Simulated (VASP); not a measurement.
VASP input:

**INCAR**
```
SYSTEM = KNbO3
PREC = Accurate; ENCUT = 400; LREAL = F
LASPH = T
EDIFF = 1E-6; NELM = 100; ALGO = Normal
LMAXMIX = 4
ISMEAR = 0; SIGMA = 0.01
GGA = PS
ISIF = 2
LWAVE = F; LCHARG = F
```

File POSCAR:
```
KNbO3
1
    4.0129700000     0.0000000000     0.0000000000
    0.0000000000     4.0129700000     0.0000000000
    0.0000000000     0.0000000000     4.1102900000
K Nb O
1 1 3
Direct
  0.5000000000   0.5000000000   0.4999500000
  0.0000000000   0.0000000000   0.0149200000
  0.5000000000   0.0000000000   0.9741400000
  0.0000000000   0.5000000000   0.9741400000
  0.0000000000   0.0000000000   0.4716500000
```

### KPOINTS
```
kpoints
0
G
 8 8 8
```

POTCAR, in this order: K_sv Nb_sv O (PBE.64 set). Program: vasp_std.

Write an equivalent input for Quantum ESPRESSO's pw.x.

One equivalent input (not run):
```
&CONTROL
  calculation = 'scf'
  pseudo_dir = './pseudo'
  outdir = './out'
  tprnfor = .true.
  tstress = .true.
/
&SYSTEM
  ibrav = 0
  nat = 5
  ntyp = 3
  ecutwfc = 84
  occupations = 'smearing'
  smearing = 'gaussian'
  degauss = 0.000735
  input_dft = 'pbesol'
/
&ELECTRONS
  conv_thr = 7.3e-08
  electron_maxstep = 100
/
ATOMIC_SPECIES
  K 39.098 K.upf
  Nb 92.906 Nb.upf
  O 15.999 O.upf
CELL_PARAMETERS angstrom
     4.0129700    0.0000000    0.0000000
     0.0000000    4.0129700    0.0000000
     0.0000000    0.0000000    4.1102900
ATOMIC_POSITIONS crystal
  K    0.5000000  0.5000000  0.4999500
  Nb   0.0000000  0.0000000  0.0149200
  O    0.5000000  0.0000000  0.9741400
  O    0.0000000  0.5000000  0.9741400
  O    0.0000000  0.0000000  0.4716500
K_POINTS automatic
  8 8 8 0 0 0
```
Limits of the translation: the potentials are each code's own (VASP's PAW set, PseudoDojo norm-conserving files in pw.x), so ENCUT and ecutwfc are chosen apart and not converted; conv_thr bounds pw.x's estimated SCF error, while EDIFF bounds the energy change between steps.

The structure comes from a computed database's KNbO3 entry (P4mm); how it stands against other phases isn't given here. The cell was not relaxed at this level. The run is one of a series of settings (GGA = PS against the base run), some of them coarse on purpose.
